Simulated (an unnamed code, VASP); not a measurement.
# Al14W18O21 (amorphous Al2O3 against W(110), 9.1 A): VASP beside the unnamed code, part 2 of 2

Aim: how closely do two programs agree when they are given the same cell, functional and k mesh? Of the first pair: The structure shown is the start of the unnamed-code relaxation below; VASP solves that cell, so the two are compared at the walk's first step.

VASP 6.6.1 and the unnamed code.

So far. Step 4 (Side by side): The forces differ by 49 meV/Å r.m.s., which is 19.8 % of the r.m.s. force of 0.249 eV/Å (both taken over all components).

## 5. The unnamed code: relaxation, PBE

This run makes the geometry at which the two programs are then compared. The cell compared in this pair holds 1308.95 Å³, against 1662.31 Å³ for the pair before.

The structure compared here is the end of the unnamed-code relaxation.

This is the run of step 2 again, met here at its other cell.

## 6. VASP: single point, PBE, cell relaxed in part, pair 2

The same cell, functional, mesh and smearing now go to VASP, with its own data sets.

INCAR

```
SYSTEM = Al14W18O21
PREC = Accurate
ENCUT = 600
EDIFF = 1E-06
NELM = 120
ISMEAR = -1
SIGMA = 0.1
LREAL = Auto
ALGO = Normal
GGA = PE
NBANDS = 352
LASPH = .TRUE.
LORBIT = 11
LWAVE = .FALSE.
LCHARG = .FALSE.
ISIF = 2
GGA_COMPAT = .FALSE.
KPAR = 4
```

POSCAR

```
Al14W18O21
1.0
    9.5400000000      0.0000000000      0.0000000000
    0.0000000000      8.9944000000      0.0000000000
    0.0000000000      0.0000000000     15.2546130000
W Al O
36 28 42
Direct
    0.0080900000      0.0005500000      0.2014800000
    0.1757200000      0.9934700000      0.0623000000
    0.0080600000      0.2493800000      0.0576400000
    0.1738600000      0.2525600000      0.1968900000
    0.1776800000      0.0053700000      0.3507000000
    0.9963300000      0.2477700000      0.3410000000
    0.0058900000      0.4998100000      0.1983800000
    0.1737200000      0.5033800000      0.0421900000
    0.0059900000      0.7465700000      0.0640700000
    0.1761400000      0.7475000000      0.2031400000
    0.1701700000      0.4956200000      0.3398800000
    0.0135600000      0.7541600000      0.3477800000
    0.3411700000      0.0005000000      0.1991700000
    0.5122500000      0.9919100000      0.0499800000
    0.3428900000      0.2499800000      0.0501600000
    0.5074700000      0.2542000000      0.1948600000
    0.5077500000      0.0081300000      0.3384000000
    0.3451000000      0.2518900000      0.3372100000
    0.3422500000      0.4995700000      0.1960400000
    0.5051700000      0.5009800000      0.0421300000
    0.3431100000      0.7543500000      0.0601500000
    0.5065600000      0.7472800000      0.2030900000
    0.5010400000      0.4926600000      0.3554600000
    0.3457400000      0.7525700000      0.3483000000
    0.6748000000      0.0006900000      0.1972000000
    0.8461400000      0.0001200000      0.0435400000
    0.6695100000      0.2543900000      0.0562400000
    0.8379200000      0.2521200000      0.1978500000
    0.8410600000      0.9975500000      0.3387200000
    0.6773900000      0.2476100000      0.3497800000
[... 70 atom lines left out ...]
    0.5747500000      0.3221200000      0.7999100000
    0.6748200000      0.0204700000      0.5519300000
    0.8042900000      0.7418900000      0.6355600000
    0.1707700000      0.0367200000      0.5029000000
    0.1672800000      0.8124300000      0.8321900000
    0.8741200000      0.9021400000      0.9187600000
```

KPOINTS

```
Automatic mesh
0
Gamma
2 2 1
0 0 0
```

The projector-augmented-wave data sets are W, Al and O (PBE family, release 64).

On the command line:

```bash
$ mpirun -np 8 vasp_std
```

Output:

```text
[banner, memory and clock lines left out]
running    8 mpi-ranks, on    1 nodes
[...]
[... a notice as in an earlier step ...]

 LDA part: xc-table for (Slater+PW92), standard interpolation
 POSCAR, INCAR and KPOINTS ok, starting setup
[...]
entering main loop
       N       E                     dE             d eps       ncg     rms          rms(c)
DAV:   1     0.345200779951E+04    0.34520E+04   -0.28703E+05  2816   0.162E+03
DAV:   2    -0.592343100893E+03   -0.40444E+04   -0.38318E+04  3384   0.385E+02
DAV:   3    -0.102881412759E+04   -0.43647E+03   -0.42808E+03  3632   0.119E+02
DAV:   4    -0.104259449355E+04   -0.13780E+02   -0.13647E+02  3512   0.229E+01
[...]
DAV:  21    -0.945468401370E+03   -0.34099E-05   -0.19966E-05  3672   0.886E-03    0.118E-02
DAV:  22    -0.945468403375E+03   -0.20057E-05   -0.59806E-06  3272   0.519E-03    0.736E-03
DAV:  23    -0.945468403731E+03   -0.35584E-06   -0.23310E-06  2240   0.383E-03
   1 F= -.94546840E+03 E0= -.94503613E+03  d E =-.864548E+00
```

From OUTCAR (step 6):

```text
  FREE ENERGIE OF THE ION-ELECTRON SYSTEM (eV)
  ---------------------------------------------------
  free  energy   TOTEN  =      -945.4684037311 eV

  energy  without entropy=     -944.6038556081  energy(sigma->0) =     -945.03612967
```

The run ends at a pressure of -0.59 GPa, with forces up to 0.24 eV/Å.

## 7. Comparison

What differs besides the data sets and the points named for the pairs above, as far as they apply: the data sets hold 840 valence electrons in the unnamed code (on its default PAW (the set named soft_2) files) and 552 in VASP; the cutoff is 420 eV in the unnamed code and 600 eV in VASP (PREC = Accurate, projectors in real space). Total energies have different zeros and are not compared.

Compared:

```csv
quantity,unnamed code,VASP,difference
pressure (GPa),1.00,-0.59,+1.59
```

Forces on 7 of the 106 atoms, those with the largest forces and the largest differences (eV/Å; atoms numbered as in POSCAR):

```csv
atom,"unnamed code x, y, z","VASP x, y, z"
W2,"-0.003, -0.005, 0.004","0.034, -0.052, 0.236"
W9,"0.000, 0.000, 0.000","-0.013, -0.009, 0.202"
W11,"-0.005, -0.002, 0.002","-0.032, 0.001, -0.189"
W27,"-0.004, 0.008, 0.011","-0.040, 0.094, 0.190"
W33,"-0.001, -0.005, 0.003","-0.001, -0.078, 0.163"
W35,"0.000, -0.001, -0.005","-0.017, 0.012, -0.179"
W36,"0.004, 0.002, -0.010","0.029, 0.061, -0.233"
```

The forces differ by 50 meV/Å r.m.s., where the r.m.s. force is 0.004 eV/Å in the unnamed code and 0.050 eV/Å in VASP: the atoms lie near their places of rest in the unnamed code, so a percentage would say little (all taken over all components).

## 8. Results

```
r.m.s. force difference (single point, PBE, start cell, pair 1)           : 20 % of the r.m.s. force
r.m.s. force difference (single point, PBE, cell relaxed in part, pair 2) : 50 meV/Å
difference in pressure (single point, PBE, cell relaxed in part, pair 2)  : 1.6 GPa
```

In words: The r.m.s. force difference is 20 % of the r.m.s. force (single point, PBE, start cell, pair 1), beyond the 3 % picked in this series as the mark of a large difference. The data sets hold unlike numbers of valence electrons (840 in the unnamed code and 552 in VASP), so part of the differences may come from the potentials. What causes the difference of the single point, PBE, start cell, pair 1 pair stays open here. By the marks of this series, far apart in the single point, PBE, cell relaxed in part, pair 2 pair: the r.m.s. force difference, 50 meV/Å and the difference in pressure, 1.6 GPa. What causes the difference of the single point, PBE, cell relaxed in part, pair 2 pair stays open here. How closely two codes agree says nothing of how well the functional describes the real material.

[Lines on the potential files, build, host, timing and source positions are cut from VASP's logs without a mark.]

[Logs are printed without paths, hosts, clocks, repeated set-up lines and the standing remarks that a program may print on its own settings, such as how far it seeks lower states.]

[Hosts, paths, dates, database ids (printed as entryN), source tags and the programs' standing remarks are cut or masked in the printed files.]

[VASP runs that did not converge can be left out without a line of their own.]
